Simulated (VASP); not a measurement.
Level of theory: r2SCAN meta-GGA, VASP's PBE PAW potentials (set 64) (plane waves; VASP).

Input for VASP

File KPOINTS:
```
Automatic mesh
0
G
 13 13 13
```

**INCAR**
```
SYSTEM = SiGe
PREC = Accurate
ENCUT = 400
EDIFF = 1E-7
NELM = 100
ALGO = Normal
LREAL = .FALSE.
LASPH = .TRUE.
ISMEAR = -5
METAGGA = R2SCAN
LMIXTAU = .TRUE.
LMAXMIX = 4
LWAVE = .FALSE.
LCHARG = .FALSE.
LORBIT = 11
NEDOS = 601
ISIF = 2
```

File POSCAR:
```
SiGe
3.2106030
  0.9999999106   0.0000000000   0.0000000000
  0.0000000000   0.9999999106   0.0000000000
  0.0000000000   0.0000000000   0.9999999106
Ge Si
1 1
Cart
  0.0000000000   0.0000000000   0.0000000000
  0.4999999553   0.4999999553   0.4999999553
```

**KPOINTS_OPT**
```
k-points along high-symmetry lines
10
Line-mode
Reciprocal
  0.000000   0.000000   0.000000 ! GAMMA
  0.000000   0.500000   0.000000 ! X

  0.000000   0.500000   0.000000 ! X
  0.500000   0.500000   0.000000 ! M

  0.500000   0.500000   0.000000 ! M
  0.000000   0.000000   0.000000 ! GAMMA

  0.000000   0.000000   0.000000 ! GAMMA
  0.500000   0.500000   0.500000 ! R

  0.500000   0.500000   0.500000 ! R
  0.000000   0.500000   0.000000 ! X

  0.500000   0.500000   0.500000 ! R
  0.500000   0.500000   0.000000 ! M
```

POTCAR, in this order: Ge_d Si (PBE.64 set). Program: vasp_std.

Output of the run:

### OSZICAR
```
       N       E                     dE             d eps       ncg     rms          rms(c)
DAV:   1     0.607409796993E+02    0.60741E+02   -0.84064E+03  2337   0.280E+03
DAV:   2    -0.156545961144E+02   -0.76396E+02   -0.74123E+02  2294   0.436E+02
DAV:   3    -0.230282376873E+02   -0.73736E+01   -0.73125E+01  2674   0.886E+01
DAV:   4    -0.231592290649E+02   -0.13099E+00   -0.13079E+00  2437   0.121E+01
DAV:   5    -0.231615892192E+02   -0.23602E-02   -0.23612E-02  2612   0.184E+00    0.315E+00
DAV:   6    -0.210971725444E+02    0.20644E+01   -0.26813E-01  2604   0.966E+00    0.191E+00
DAV:   7    -0.212438420671E+02   -0.14667E+00   -0.14894E-01  2284   0.534E+00    0.447E-01
DAV:   8    -0.211416016896E+02    0.10224E+00   -0.81185E-02  2234   0.332E+00    0.866E-02
DAV:   9    -0.211518838339E+02   -0.10282E-01   -0.12183E-02  2244   0.877E-01    0.538E-02
DAV:  10    -0.211520370116E+02   -0.15318E-03   -0.34828E-04  2649   0.190E-01    0.445E-02
DAV:  11    -0.211505994296E+02    0.14376E-02   -0.61896E-04  2439   0.315E-01    0.138E-02
DAV:  12    -0.211517862328E+02   -0.11868E-02   -0.32173E-04  2204   0.222E-01    0.105E-02
DAV:  13    -0.211519858936E+02   -0.19966E-03   -0.68535E-05  2279   0.952E-02    0.867E-03
DAV:  14    -0.211519851579E+02    0.73572E-06   -0.18723E-05  2414   0.457E-02    0.429E-03
DAV:  15    -0.211520303661E+02   -0.45208E-04   -0.19633E-05  2209   0.595E-02    0.124E-03
DAV:  16    -0.211520294478E+02    0.91828E-06   -0.98434E-07  2329   0.896E-03    0.632E-04
DAV:  17    -0.211520298705E+02   -0.42267E-06   -0.75805E-08  1542   0.306E-03    0.404E-04
DAV:  18    -0.211520273726E+02    0.24979E-05   -0.21943E-07  2303   0.454E-03    0.142E-04
DAV:  19    -0.211520272686E+02    0.10393E-06   -0.14772E-08  1142   0.138E-03    0.812E-05
DAV:  20    -0.211520273359E+02   -0.67263E-07   -0.48515E-09  1117   0.126E-03
   1 F= -.21152027E+02 E0= -.21152027E+02  d E =0.000000E+00
       N       E                     dE             ncg
```

### OUTCAR
```
------------------------ aborting loop because EDIFF is reached ----------------------------------------
  FORCE on cell =-STRESS in cart. coord.  units (eV):
  Direction    XX          YY          ZZ          XY          YZ          ZX
  --------------------------------------------------------------------------------------
  Total        0.0956097      0.0956097      0.0956097      0.0000000      0.0000000     -0.0000000
  in kB        4.6286326      4.6286326      4.6286326      0.0000000      0.0000000     -0.0000000
  external PRESSURE =       4.6286326 kB  Pullay stress =       0.0000000 kB
  volume of cell :       33.09
      direct lattice vectors                 reciprocal lattice vectors
     3.210602713  0.000000000  0.000000000     0.311467998  0.000000000  0.000000000
     0.000000000  3.210602713  0.000000000     0.000000000  0.311467998  0.000000000
     0.000000000  0.000000000  3.210602713     0.000000000  0.000000000  0.311467998
 POSITION                                       TOTAL-FORCE (eV/Angst)
 -----------------------------------------------------------------------------------
      0.00000      0.00000      0.00000         0.000000      0.000000      0.000000
      1.60530      1.60530      1.60530         0.000000      0.000000      0.000000
 -----------------------------------------------------------------------------------
    total drift:                               -0.000000      0.000000      0.000000
  FREE ENERGIE OF THE ION-ELECTRON SYSTEM (eV)
  ---------------------------------------------------
  free  energy   TOTEN  =       -21.1520273359 eV

  energy  without entropy=      -21.1520273359  energy(sigma->0) =      -21.15202734

 total charge

# of ion       s       p       d       tot
------------------------------------------
    1        1.214   0.997  10.054  12.265
    2        0.861   0.684   0.000   1.545
--------------------------------------------------
tot          2.075   1.681  10.054  13.810
```
(Selected blocks of OUTCAR.)

OUTCAR:
```
 val. band max:        8.4879609296   @ k =   0.3077   0.3077   0.3077

 cond. band min:       7.6907920298   @ k =   0.0000   0.0000   0.0000


 Fermi energy:         8.2824415042

 k-point     1 :       0.0000    0.0000    0.0000
  band No.  band energies     occupation
      1     -17.1804      2.00000
      2     -17.1804      2.00000
      3     -17.1325      2.00000
      4     -17.1325      2.00000
      5     -17.1325      2.00000
      6      -6.2577      2.00000
      7       7.6693      2.00000
      8       7.6693      2.00000
      9       7.6693      2.00000
     10       7.6908      0.88598
     11      11.9311      0.00000
     12      11.9311      0.00000
     13      19.1944      0.00000

 k-point     2 :       0.0769    0.0000    0.0000
  band No.  band energies     occupation
      1     -17.1802      2.00000
      2     -17.1774      2.00000
      3     -17.1335      2.00000
      4     -17.1335      2.00000
      5     -17.1324      2.00000
      6      -6.1677      2.00000
      7       6.1319      2.00000
      8       7.7580      2.00000
      9       7.7580      2.00000
     10       8.6235      0.03721
     11      12.0148      0.00000
     12      12.7684      0.00000
     13      18.6253      0.00000

 k-point     3 :       0.1538    0.0000    0.0000
  band No.  band energies     occupation
      1     -17.1797      2.00000
      2     -17.1692      2.00000
      3     -17.1365      2.00000
      4     -17.1365      2.00000
      5     -17.1321      2.00000
      6      -5.8979      2.00000
      7       4.3617      2.00000
      8       8.0232      1.99052
      9       8.0232      2.00274
     10       9.1499      0.00000
     11      12.2651      0.00000
     12      14.7041      0.00000
     13      17.3721      0.00000

 k-point     4 :       0.2308    0.0000    0.0000
  band No.  band energies     occupation
      1     -17.1785      2.00000
      2     -17.1579      2.00000
      3     -17.1405      2.00000
...
```

For a metal the tetrahedron method with Blöchl corrections gives inexact stress and forces.

The structure was generated: SiGe was put into the CsCl type (Pm-3m), which need not be its known phase. It was relaxed first, which changed the volume by +26 %. VASP warned that the highest band is occupied, so more bands are needed.
